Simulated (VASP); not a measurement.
Set up this calculation in VASP 6.6.1, as the native input.

| Quantity | Value |
| --- | --- |
| Task | single point |
| Functional | PBE |
| Potentials or basis | VASP PAW PBE potentials, release 64 (Y_sv, O, Br) |
| Cutoff | 520 eV |
| k mesh | 5 × 5 × 3 |
| Occupations | methfessel-paxton, width 0.0258 eV |
| Spin | no spin polarisation |
| Dipole correction | no |
| Further INCAR settings | ALGO = Normal; EDIFF = 1e-06; NBANDS = 33 |

The structure of YBrO lies in POSCAR:

```
YBrO
1.0
    4.0048340000      0.0000000000      0.0000000000
    0.0000000000      4.0048340000      0.0000000000
    0.0000000000      0.0000000000      6.7691230000
Y O Br
2 2 2
Direct
    0.0000000000      0.5000000000      0.1800000000
    0.5000000000      0.0000000000      0.8200000000
    0.0000000000      0.0000000000      0.0000000000
    0.5000000000      0.5000000000      0.0000000000
    0.0000000000      0.5000000000      0.6400000000
    0.5000000000      0.0000000000      0.3600000000
```

The cell was built by a generator and needn't be a form met in nature.

These files were run (other wordings do the same):

INCAR

```
SYSTEM = YBrO
ALGO = Normal
EDIFF = 1E-6
ENCUT = 520
GGA = PE
ISIF = 2
ISMEAR = 1
LASPH = .TRUE.
LCHARG = .FALSE.
LREAL = .FALSE.
LWAVE = .FALSE.
NBANDS = 33
NELM = 60
PREC = Accurate
SIGMA = 0.0258
```

KPOINTS

```
k-points
0
G
  5 5 3
  0 0 0
```

Potentials or basis: VASP PAW PBE potentials, release 64 (Y_sv, O, Br).

Run with:

```console
$ cat potpaw_PBE.64/Y_sv/POTCAR potpaw_PBE.64/O/POTCAR potpaw_PBE.64/Br/POTCAR > POTCAR
$ mpirun -np 1 vasp_std > vasp.out
```

Results of the run:

| Item | Value |
| --- | --- |
| Pressure | -1.1 GPa |
| Largest force | 2.558 eV/Å |
| Band gap on the k mesh | 3.50 eV, direct |

Caveat: an odd mesh through Γ misses points on the zone boundary, where band edges often lie; forces of over 1 eV/Å show positions far from the minimum, so gaps and moduli don't describe the material at rest.

Run time: 30 s on 1 thread of Intel(R) Xeon(R) 6975P-C (Granite Rapids) (shared host), peak memory 0.22 GiB.
